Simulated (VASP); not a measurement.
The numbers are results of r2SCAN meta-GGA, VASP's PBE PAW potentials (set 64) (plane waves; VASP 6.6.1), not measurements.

VASP ran on this input.

INCAR:
```
! general
SYSTEM  = CeO2
PREC    = Accurate
ENCUT   = 520
LREAL   = F
LASPH   = T

! electronic loop
EDIFF   = 1E-7
NELM    = 100
ALGO    = Normal
LMAXMIX = 6
LMIXTAU = T

! smearing
ISMEAR  = 0
SIGMA   = 0.05

! functional
METAGGA = R2SCAN

! ions
ISIF    = 2

! output
LWAVE   = F
LCHARG  = F
```

POSCAR:
```
CeO2
1
    0.0000000000     2.7707028553     2.7707028553
    2.7707028553     0.0000000000     2.7707028553
    2.7707028553     2.7707028553     0.0000000000
Ce O
1 2
Direct
  0.0000000000   0.0000000000   0.0000000000
  0.2500000000   0.2500000000   0.2500000000
  0.7500000000   0.7500000000   0.7500000000
```

KPOINTS:
```
Automatic mesh
0
Gamma
7 7 7
0 0 0
```

POTCAR, in this order: Ce O (PBE.64 set). Program: vasp_std.

### Question
Estimate the energy per atom (σ→0), pressure.

### Answer

energy per atom (σ→0): -17.987 eV/atom
pressure: -98.2 kbar

### OSZICAR
```
...
DAV:  18    -0.539607697608E+02    0.61016E-05   -0.61685E-05   984   0.681E-02    0.116E-02
DAV:  19    -0.539607691683E+02    0.59243E-06   -0.25624E-06   792   0.168E-02    0.691E-03
DAV:  20    -0.539607712271E+02   -0.20588E-05   -0.41511E-06   920   0.213E-02    0.203E-03
DAV:  21    -0.539607708634E+02    0.36370E-06   -0.31760E-07   656   0.552E-03    0.271E-03
DAV:  22    -0.539607710291E+02   -0.16573E-06   -0.62592E-07   720   0.820E-03    0.932E-04
DAV:  23    -0.539607709168E+02    0.11231E-06   -0.31861E-08   416   0.249E-03    0.363E-04
DAV:  24    -0.539607709181E+02   -0.12503E-08   -0.13771E-08   384   0.160E-03
   1 F= -.53960771E+02 E0= -.53960771E+02  d E =-.298297E-12
```

The compound is CeO2 in the fluorite structure. This cell is one point of a volume scan, at 1.06 of the reference volume. The run is not spin-polarised, so no magnetic state was tried.
